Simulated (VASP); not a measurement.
# A VASP study of CsBeCl3 (r2SCAN): structure first, properties next

Wanted: the relaxed cell of CsBeCl3 and its properties. The steps: rough relaxation of the start cell, full relaxation (r2SCAN), single point with fields (r2SCAN), bands along the symmetry lines (r2SCAN), density of states (r2SCAN) and elastic tensor by finite strains (r2SCAN). The cell is invented: it takes the structure of a Materials Project entry for RbSrCl3 (space group 221 there), with some of its atoms replaced by other elements, volume scaled by an estimate. It may not be a known or stable phase. The atoms of the start are displaced at random from the sites of a Pm-3m cell.

Program: VASP 6.6.1. Level of theory: r2SCAN; plane waves and PAW (Cs_sv, Cl, Be); invented cell. Results are calculated unless marked as measured.

This is a report of a sequence of runs, with most program output left out.

### Step 1. Starting point

Before any relaxation, the start is as follows. Symmetry: P1, No. 1, triclinic system. Conventional cell: a = 5.523 Å, b = 5.523 Å, c = 5.523 Å, α = 90.00°, β = 90.00°, γ = 90.00°. Cs has 12 Cl at 3.88 to 3.93 Å nearest. Cl has 2 Be at 2.74 to 2.78 Å and 4 Cs at 3.88 to 3.93 Å nearest. Nearest to Cl lie 2 Be at 2.75 to 2.77 Å and 4 Cs at 3.89 to 3.92 Å. Nearest to Cl lie 2 Be at 2.73 to 2.79 Å and 4 Cs at 3.88 to 3.93 Å. Be has 6 Cl at 2.73 to 2.79 Å nearest. It derives from RbSrCl3. it takes the structure of a Materials Project entry for RbSrCl3 (space group 221 there), with some of its atoms replaced by other elements, volume scaled by an estimate. Farther neighbours and most contacts between anions are not listed.

Coordinates:

```cif
data_structure
_symmetry_space_group_name_H-M 'P 1'
_symmetry_Int_Tables_number 1
_cell_length_a 5.5231
_cell_length_b 5.5231
_cell_length_c 5.5231
_cell_angle_alpha 90.000
_cell_angle_beta 90.000
_cell_angle_gamma 90.000
_cell_volume 168.48
loop_
_atom_site_label
_atom_site_type_symbol
_atom_site_fract_x
_atom_site_fract_y
_atom_site_fract_z
_atom_site_occupancy
Cs1 Cs 0.49815 0.50186 0.49829 1
Cl2 Cl 0.49743 0.99873 0.00066 1
Cl3 Cl 0.00029 0.50042 0.99771 1
Cl4 Cl 0.99802 0.99551 0.50343 1
Be5 Be 0.00137 0.00253 0.99829 1
```

### Step 2. Rough relaxation of the start cell

The start is only an estimate, so a cheap relaxation brings it near a minimum before any careful run. r2SCAN adds the kinetic-energy density, costs more than a GGA and is run with LASPH.

The input, INCAR:

```
SYSTEM = CsBeCl3
PREC = Normal
ENCUT = 400
EDIFF = 1E-05
NELM = 60
ISMEAR = -1
SIGMA = 0.05
LREAL = .FALSE.
ALGO = Normal
METAGGA = R2SCAN
LASPH = .TRUE.
NBANDS = 22
LORBIT = 11
LWAVE = .FALSE.
LCHARG = .FALSE.
KPAR = 2
IBRION = 2
NSW = 40
ISIF = 3
EDIFFG = -0.04
```

The input, POSCAR:

```
CsBeCl3
1.0
    5.5231280000      0.0000000000      0.0000000000
    0.0000000000      5.5231280000      0.0000000000
    0.0000000000      0.0000000000      5.5231280000
Cs Cl Be
1 3 1
Direct
    0.4981540000      0.5018630000      0.4982910000
    0.4974310000     -0.0012670000      0.0006570000
    0.0002880000      0.5004220000     -0.0022890000
   -0.0019830000     -0.0044890000      0.5034280000
    0.0013660000      0.0025260000     -0.0017140000
```

The input, KPOINTS:

```
Automatic mesh
0
Gamma
3 3 3
0 0 0
```

PAW data sets: Cs_sv, Cl and Be (PBE family, release 64).

On the command line:

```
$ mpirun -np 2 vasp_std
```

Wall time 7.8 min (2 MPI ranks of Intel Xeon 6975P-C (Granite Rapids), shared host); peak memory 0.37 GiB.

The relaxation used up its NSW steps before forces and stress met EDIFFG.

The next step goes on from the cell that it reached.

### Step 3. Full relaxation (r2SCAN)

Properties are meant for the cell that this level of theory prefers, so cell and atoms are relaxed first (ISIF = 3) until forces and stress are small; EDIFFG sets the threshold.

The input, INCAR:

```
SYSTEM = CsBeCl3
PREC = Accurate
ENCUT = 400
EDIFF = 1E-06
NELM = 100
ISMEAR = -1
SIGMA = 0.05
LREAL = .FALSE.
ALGO = Normal
METAGGA = R2SCAN
LASPH = .TRUE.
NBANDS = 22
LORBIT = 11
LWAVE = .FALSE.
LCHARG = .FALSE.
KPAR = 2
IBRION = 2
NSW = 60
ISIF = 3
EDIFFG = -0.01
```

The input, POSCAR:

```
CsBeCl3
1.0
    5.3765966903      0.1929984461     -0.2577207660
    0.1850546805      5.1667290851     -0.2041710437
   -0.2648938551     -0.2216757638      5.4212036329
Cs Cl Be
1 3 1
Direct
    0.5022612064      0.4952203580      0.5015341507
    0.4305004485      0.9732029464      0.0166116081
    0.9661350805      0.4303285697      0.0350848681
    0.9845472045      0.9826889608      0.5607191219
    0.1118120600      0.1176141650      0.8844232511
```

The input, KPOINTS:

```
Automatic mesh
0
Gamma
4 5 4
0 0 0
```

On the command line:

```
$ mpirun -np 2 vasp_std
```

Elapsed: 18 min, on 2 MPI ranks; peak memory 0.58 GiB.

The gap is read on the k-mesh alone, so it is an upper bound where the band edges lie off the mesh. The PAW data sets were made with PBE, which is usual practice but a small mismatch for other functionals.

The steps of the relaxation (22 of 29):

| step | energy less that of the first step (eV) | largest force (eV/Å) | pressure (GPa) | volume (Å³) |
| --- | --- | --- | --- | --- |
| 1 | 0.0000 | 0.1447 | 0.12 | 149.83 |
| 2 | -0.0018 | 0.0621 | -0.15 | 150.33 |
| 4 | -0.0032 | 0.0578 | -0.10 | 149.94 |
| 5 | -0.0049 | 0.0622 | 0.01 | 148.95 |
| 6 | -0.0058 | 0.0515 | 0.02 | 148.80 |
| 8 | -0.0073 | 0.0691 | 0.04 | 148.50 |
| 9 | -0.0079 | 0.0396 | 0.03 | 148.48 |
| 10 | -0.0077 | 0.1349 | 0.01 | 148.45 |
| 12 | -0.0084 | 0.0591 | 0.03 | 148.51 |
| 13 | -0.0092 | 0.0435 | 0.08 | 148.65 |
| 14 | -0.0095 | 0.0671 | 0.16 | 148.90 |
| 16 | -0.0101 | 0.0583 | 0.02 | 149.66 |
| 17 | -0.0104 | 0.0416 | 0.03 | 149.78 |
| 18 | -0.0108 | 0.0268 | 0.05 | 150.13 |
| 20 | -0.0110 | 0.0190 | 0.00 | 150.52 |
| 21 | -0.0110 | 0.0207 | 0.00 | 150.54 |
| 22 | -0.0110 | 0.0248 | -0.01 | 150.60 |
| 24 | -0.0111 | 0.0166 | 0.00 | 150.66 |
| 25 | -0.0112 | 0.0178 | 0.00 | 150.95 |
| 26 | -0.0112 | 0.0227 | 0.00 | 151.06 |
| 28 | -0.0113 | 0.0119 | -0.04 | 151.16 |
| 29 | -0.0114 | 0.0092 | -0.03 | 151.01 |

| cell as run | before | after | change |
| --- | --- | --- | --- |
| a (Å) | 5.386 | 5.350 | -0.7 % |
| b (Å) | 5.174 | 5.339 | +3.2 % |
| c (Å) | 5.432 | 5.365 | -1.2 % |
| α (°) | 94.70 | 95.80 | +1.2 % |
| β (°) | 95.62 | 95.91 | +0.3 % |
| γ (°) | 85.79 | 84.18 | -1.9 % |
| volume (Å³/atom) | 29.97 | 30.20 | +0.8 % |

The atoms that moved most (Å, as changes of fractional coordinates times the final cell):

| atom | dx | dy | dz | length |
| --- | --- | --- | --- | --- |
| Cs1 | 0.034 | 0.074 | -0.065 | 0.104 |
| Cl4 | -0.072 | -0.062 | 0.032 | 0.100 |
| Cl2 | 0.016 | -0.009 | 0.058 | 0.061 |
| Cl3 | 0.021 | 0.023 | -0.039 | 0.050 |
| Be5 | 0.000 | -0.025 | 0.014 | 0.029 |

Final coordinates:

```xyz
5
Lattice="5.3360 0.2758 -0.2644 0.2550 5.3273 -0.2479 -0.2743 -0.2810 5.3509" Properties=species:S:1:pos:R:3 pbc="T T T"
Cs    2.7032    2.7100    2.3633
Cl    2.5570    5.2891   -0.2082
Cl    5.2763    2.5722   -0.2132
Cl    5.2787    5.2866    2.5282
Be    0.3841    0.3834    4.6878
```

A gap read on the k-mesh alone can miss the band edges.

Numbers from this step:

| Quantity | Value |
| --- | --- |
| electrons | 32 |
| bands | 22 |
| irreducible k-points | 42 |
| symmetry operations | 1 |
| free energy (TOTEN) | -57.1614 eV |
| Fermi energy | -0.436 eV |
| pressure | -0.02562 GPa |
| metallic | no |
| valence top at k | 0.5, 0.4, 0.5 |
| conduction bottom at k | 0, 0, 0 |
| least direct gap at k | 0, 0, 0 |
| SCF cycles over all ionic steps | 190 |
| gap on the k-mesh | 6.103 eV |
| least direct gap on the k-mesh | 6.342 eV |

It ends with a largest force of 0.009 eV/Å and a pressure of -0.03 GPa.

### Step 4. Single point with fields (r2SCAN)

A single point on the relaxed cell gives a clean self-consistent state, with density, ELF and potential written out.

INCAR, as its differences from that of step 3:

```diff
@@ -14,7 +14,5 @@
 LWAVE = .FALSE.
-LCHARG = .FALSE.
-KPAR = 2
-IBRION = 2
-NSW = 60
-ISIF = 3
-EDIFFG = -0.01
+LCHARG = .TRUE.
+ISIF = 2
+LELF = .TRUE.
+LVHAR = .TRUE.
```

The input, POSCAR:

```
CsBeCl3
1.0
    5.3360101313      0.2757946961     -0.2644201846
    0.2549770736      5.3272805574     -0.2478544734
   -0.2743385505     -0.2809754694      5.3509273583
Cs Cl Be
1 3 1
Direct
    0.5075099571      0.5082876130      0.4902755344
    0.4341686504      0.9718099076      0.0275634845
    0.9695131900      0.4341354151      0.0281716886
    0.9718849815      0.9718791532      0.5655207380
    0.1121792209      0.1129429110      0.8868415544
```

The input, KPOINTS:

```
Automatic mesh
0
Gamma
4 4 4
0 0 0
```

On the command line:

```
$ mpirun -np 2 vasp_std
```

Run time: 66 s. Hardware: 2 MPI ranks; peak memory 0.39 GiB; 2.2 min of CPU time.

Numbers from this step:

```
SCF cycles           : 13
irreducible k-points : 36
free energy (TOTEN)  : -57.1619 eV
Fermi energy         : -0.408 eV
pressure             : -0.02309 GPa
valence top at k     : 0.5, 0.5, 0.5
gap on the k-mesh    : 6.076 eV
```

Valence electrons inside each PAW sphere by angular momentum. Sphere charges, by row:

| atom | s (e) | p (e) | d (e) | tot (e) |
| --- | --- | --- | --- | --- |
| Cs1 | 1.858 | 4.724 | 0.018 | 6.601 |
| Cl2 | 1.6 | 3.613 | 0 | 5.214 |
| Cl3 | 1.6 | 3.613 | 0 | 5.214 |
| Cl4 | 1.6 | 3.614 | 0 | 5.214 |
| Be5 | 0.402 | 0.648 | 0 | 1.05 |

ELF in the ac plane at fractional y = 0.972, with atoms of Cl within 0.2 Å of it. It is the smooth field of the valence electrons, not physical close to the nuclei.

Ten even steps from '0' (0.00) to '9' (0.89), each cell a mean:
```
014899899950000
322689999720024
863257887300267
996213443002689
998400000016899
699620000048996
699720000058995
999620000048998
997300000026899
873001221002688
310025776200134
000268999720000
002689999851000
015899789972000
026997469972000
```
Columns run along a (5.3 Å), rows up along c (5.4 Å). Atoms in or near the plane, at fractional coordinates: Cl at (0.43, 0.03), Cl at (0.97, 0.57).

Electrostatic potential energy in the ac plane at fractional y = 0.972, with atoms of Cl within 0.2 Å of it. With pseudopotentials it is smooth inside the atoms' cores, unlike the true potential.

Ten even steps from '_' (-87 eV) to '@' (6 eV), each cell a mean:
```
@@%%%%@@%%--..::##@@@@@@@@@@@@
@@%%%%%%@@%%##%%@@@@@@@@@@@@@@
@@%%%%@@@@@@@@@@@@@@@@@@@@@@@@
%%%%@@@@@@@@@@@@@@@@@@@@@@@@@@
==##@@@@@@@@@@@@@@@@@@@@@@##++
__==%%@@@@@@@@@@@@@@@@@@%%--__
__==%%@@@@@@@@@@@@@@@@@@##::__
::##@@@@@@@@@@@@@@@@@@@@%%==..
%%@@@@@@@@@@@@@@@@@@@@@@@@%%##
@@@@@@@@@@@@@@@@@@@@@@@@@@@@@@
@@@@@@@@@@@@@@@@@@@@@@@@@@@@@@
@@@@@@@@@@@@@@@@@@@@@@@@@@@@@@
@@@@@@@@@@##++++##@@@@@@@@@@@@
@@@@@@@@%%--____==@@@@@@@@@@@@
@@@@@@@@##..____==@@@@@@@@@@@@
```
Columns run along a (5.3 Å; values clipped at the 3rd and 97th percentile), rows up along c (5.4 Å). Atoms in or near the plane, at fractional coordinates: Cl at (0.43, 0.03), Cl at (0.97, 0.57).

Valence density in the ac plane at fractional y = 0.972, with atoms of Cl within 0.2 Å of it. It is the smooth field of the valence electrons, not physical close to the nuclei.

Ten even steps from '_' (0.0 e/Å³) to '@' (1.6 e/Å³), each cell a mean:
```
____..::**@@@@@@**::__________
____....--++**++::..__________
............::..____________..
==--..____________________::--
@@**--..________________::++@@
##@@==..______________..==@@##
**@@==..______________..++@@==
@@**::________________..==%%@@
++::..__________________::==**
..________________________....
______________________________
__________::----::____________
________::**%%%%++::__________
______..++@@##%%%%--__________
______::**@@--**@@--__________
```
Columns run along a (5.3 Å), rows up along c (5.4 Å). Atoms in or near the plane, at fractional coordinates: Cl at (0.43, 0.03), Cl at (0.97, 0.57).

In this run the pressure is -0.02 GPa, small enough to go on.

### Step 5. Bands along the symmetry lines (r2SCAN)

Levels along the symmetry lines show where the bands peak and cross; KPOINTS_OPT computes them in the converged potential.

INCAR, as its differences from that of step 4:

```diff
@@ -11,8 +11,6 @@
 LASPH = .TRUE.
-NBANDS = 22
+NBANDS = 31
 LORBIT = 11
 LWAVE = .FALSE.
-LCHARG = .TRUE.
-ISIF = 2
-LELF = .TRUE.
-LVHAR = .TRUE.
+LCHARG = .FALSE.
+KPAR = 2
```

POSCAR is that of step 4.

KPOINTS is that of step 4.

The input, KPOINTS_OPT:

```
Line mode
16
Line-mode
Reciprocal
  0.00000000   0.00000000  -0.50000000 X
  0.00000000   0.00000000   0.00000000 GAMMA

  0.00000000   0.00000000   0.00000000 GAMMA
  0.00000000   0.50000000   0.00000000 Y

  0.00000000   0.50000000  -0.50000000 L
  0.00000000   0.00000000   0.00000000 GAMMA

  0.00000000   0.00000000   0.00000000 GAMMA
  0.50000000   0.00000000   0.00000000 Z

  0.50000000   0.00000000  -0.50000000 N
  0.00000000   0.00000000   0.00000000 GAMMA

  0.00000000   0.00000000   0.00000000 GAMMA
  0.50000000   0.50000000   0.00000000 M

  0.50000000   0.50000000  -0.50000000 R
  0.00000000   0.00000000   0.00000000 GAMMA
```

On the command line:

```
$ mpirun -np 2 vasp_std
```

The job ended after 3.5 min (2 MPI ranks; peak memory 0.59 GiB; 6.9 min of CPU time).

Within 0.02 Å the cell has space group Cm; at a tight tolerance a small distortion makes it P1.

This step gave:

```
bands                             : 31
Fermi energy                      : -0.4315 eV
pressure                          : -0.02417 GPa
least gap on mesh and path        : 6.075 eV
least direct gap on mesh and path : 6.342 eV
valence top at k                  : 0.5, 0.5, -0.5
```

Electronic bands along the path, in eV, zero at the valence-band top; v1 is the highest filled band, c1 the lowest empty one:

| point | v4 | v3 | v2 | v1 | c1 | c2 | c3 | c4 |
| --- | --- | --- | --- | --- | --- | --- | --- | --- |
| X | -0.95 | -0.64 | -0.58 | -0.43 | 6.86 | 7.55 | 8.07 | 8.44 |
| 0.53 of the way | -0.77 | -0.58 | -0.52 | -0.34 | 6.39 | 6.68 | 7.43 | 7.48 |
| Γ | -0.83 | -0.42 | -0.41 | -0.27 | 6.08 | 6.11 | 7.04 | 7.06 |
| 0.53 of the way | -0.79 | -0.60 | -0.54 | -0.36 | 6.48 | 6.84 | 7.56 | 7.60 |
| Y | -0.95 | -0.64 | -0.59 | -0.44 | 6.88 | 7.57 | 8.11 | 8.45 |
| jump to L | -0.77 | -0.66 | -0.48 | -0.19 | 7.34 | 8.19 | 8.57 | 9.16 |
| 0.53 of the way | -0.77 | -0.67 | -0.46 | -0.29 | 6.65 | 7.17 | 7.74 | 7.89 |
| Γ | -0.83 | -0.42 | -0.41 | -0.27 | 6.08 | 6.11 | 7.04 | 7.06 |
| 0.53 of the way | -0.79 | -0.59 | -0.54 | -0.36 | 6.47 | 6.83 | 7.54 | 7.60 |
| Z | -0.95 | -0.64 | -0.58 | -0.44 | 6.87 | 7.55 | 8.09 | 8.44 |
| jump to N | -0.76 | -0.66 | -0.48 | -0.19 | 7.33 | 8.18 | 8.57 | 9.16 |
| 0.53 of the way | -0.77 | -0.68 | -0.46 | -0.29 | 6.65 | 7.17 | 7.73 | 7.90 |
| Γ | -0.83 | -0.42 | -0.41 | -0.27 | 6.08 | 6.11 | 7.04 | 7.06 |
| 0.47 of the way | -0.77 | -0.67 | -0.46 | -0.29 | 6.65 | 7.18 | 7.75 | 7.89 |
| M | -0.77 | -0.66 | -0.47 | -0.18 | 7.35 | 8.20 | 8.58 | 9.17 |
| jump to R | -0.70 | -0.29 | -0.28 | 0.00 | 6.86 | 8.01 | 8.02 | 8.58 |
| 0.47 of the way | -0.76 | -0.48 | -0.48 | -0.12 | 7.15 | 7.85 | 8.20 | 8.20 |
| Γ | -0.83 | -0.42 | -0.41 | -0.27 | 6.08 | 6.11 | 7.04 | 7.06 |

Of the projections kept (Cs, Cl, Be), the largest for each band there; the rest of the weight can lie on other orbitals:

| point | v4 | v3 | v2 | v1 | c1 | c2 | c3 | c4 |
| --- | --- | --- | --- | --- | --- | --- | --- | --- |
| X | Cl 0.97 | Cl 0.96 | Cl 0.99 | Cl 0.98 | Be 0.60 | Cl 0.50 | Cs 0.68 | Cl 0.40 |
| Γ | Cl 0.93 | Cl 0.95 | Cl 0.95 | Cl 1.00 | Be 0.60 | Cl 0.54 | Cs 0.85 | Cs 0.85 |
| Y | Cl 0.97 | Cl 0.96 | Cl 0.99 | Cl 0.98 | Be 0.60 | Cl 0.50 | Cs 0.68 | Cl 0.39 |
| L | Cl 0.97 | Cl 0.95 | Cl 0.97 | Cl 1.00 | Be 0.62 | Cs 0.48 | Cs 0.51 | Cs 0.55 |
| Γ | Cl 0.93 | Cl 0.95 | Cl 0.95 | Cl 1.00 | Be 0.60 | Cl 0.54 | Cs 0.85 | Cs 0.85 |
| Z | Cl 0.97 | Cl 0.96 | Cl 0.99 | Cl 0.98 | Be 0.60 | Cl 0.50 | Cs 0.68 | Cl 0.39 |

The path finds the gap of the mesh within 0.02 eV, so the mesh comes close to both band edges.

### Step 6. Density of states (r2SCAN)

A density of states needs more k-points than a total energy; ISMEAR = -5 takes tetrahedra, and LORBIT projects the states on the PAW spheres. The mesh is finer than in the run before.

INCAR, as its differences from that of step 5:

```diff
@@ -5,3 +5,3 @@
 NELM = 100
-ISMEAR = -1
+ISMEAR = -5
 SIGMA = 0.05
@@ -16 +16,2 @@
 KPAR = 2
+NEDOS = 2001
```

POSCAR is that of step 5.

The input, KPOINTS:

```
Automatic mesh
0
Gamma
6 6 6
0 0 0
```

On the command line:

```
$ mpirun -np 2 vasp_std
```

It took 3.9 min on 2 MPI ranks; peak memory 0.79 GiB.

Numbers from this step:

```
irreducible k-points : 112
Fermi energy         : -1.44 eV
pressure             : -0.02429 GPa
valence top at k     : 0.5, 0.5, 0.5
```

(Continued in part 2 of 2.)

[Lines on the potential files, build, host, timing and source positions are cut from VASP's logs without a mark.]

[Logs are printed without paths, hosts, clocks, repeated set-up lines and the standing remarks that a program may print on its own settings, such as how far it seeks lower states.]

[Hosts, paths, dates, database ids (printed as entryN), source tags and the programs' standing remarks are cut or masked in the printed files.]

[A measured line is paired with the nearest computed mode of its activity, which favours agreement.]

[In band tables of VASP the shares of atoms and orbitals are scaled to a sum of 1 inside the atoms' spheres.]
